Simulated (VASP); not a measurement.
Computed with optB88-vdW, VASP's PBE PAW potentials (set 64) (plane waves; VASP 6.6.1).

A VASP calculation is set up with these files.

### POSCAR
```
Ag2O
1
    4.7802612458    -0.0000000000     0.0000000000
    0.0000000000     4.7802612458    -0.0000000000
    0.0000000000     0.0000000000     4.7802612458
Ag O
4 2
Direct
  0.7500000000   0.2500000000   0.7500000000
  0.2500000000   0.7500000000   0.7500000000
  0.7500000000   0.7500000000   0.2500000000
  0.2500000000   0.2500000000   0.2500000000
  0.0000000000   0.0000000000   0.0000000000
  0.5000000000   0.5000000000   0.5000000000
```

**INCAR**
```
LUSE_VDW  =  .TRUE.
PARAM1  =  0.1833333333
IBRION  =  2   # conjugate gradients
ISMEAR  =  1   # Methfessel-Paxton
NSW  =  60   # most ionic steps
EDIFF  =  1E-6
EDIFFG  =  -0.02   # ionic stop
LCHARG  =  .FALSE.
PREC  =  Accurate
LREAL  =  .FALSE.   # projection in real space or not
SIGMA  =  0.1   # width (eV)
LWAVE  =  .FALSE.
ISIF  =  3
GGA  =  BO
ALGO  =  Normal   # blocked Davidson
ENCUT  =  520
AGGAC  =  0.0
LASPH  =  .TRUE.
NELM  =  100   # most electronic steps
LMAXMIX  =  4
SYSTEM  =  Ag2O
PARAM2  =  0.22
```

KPOINTS:
```
Automatic mesh
0
Gamma
6 6 6
0 0 0
```

POTCAR, in this order: Ag O (PBE.64 set). Program: vasp_std.

Predict the energy per atom (σ→0), band gap (on the k-mesh).

```yaml
energy per atom (σ→0): -1007 meV/atom
band gap (on the k-mesh): 0.05 eV
```

File OSZICAR:
```
...
DAV:   9    -0.604415333289E+01    0.13466E+00   -0.43579E-01  1577   0.406E+00    0.820E-01
DAV:  10    -0.604388005623E+01    0.27328E-03   -0.33213E-02  1351   0.109E+00    0.264E-01
DAV:  11    -0.604381389764E+01    0.66159E-04   -0.12257E-03  1600   0.203E-01    0.150E-01
DAV:  12    -0.604384958446E+01   -0.35687E-04   -0.19584E-04  1389   0.119E-01    0.363E-02
DAV:  13    -0.604382703497E+01    0.22549E-04   -0.82453E-05  1904   0.758E-02    0.124E-02
DAV:  14    -0.604382850820E+01   -0.14732E-05   -0.13226E-05  1336   0.232E-02    0.109E-02
DAV:  15    -0.604382773972E+01    0.76847E-06   -0.38697E-06  1112   0.128E-02
   1 F= -.60438277E+01 E0= -.60440074E+01  d E =-.604383E+01
```

The compound is Ag2O in the cuprite structure. It was relaxed first. The start is the result of an earlier pass.
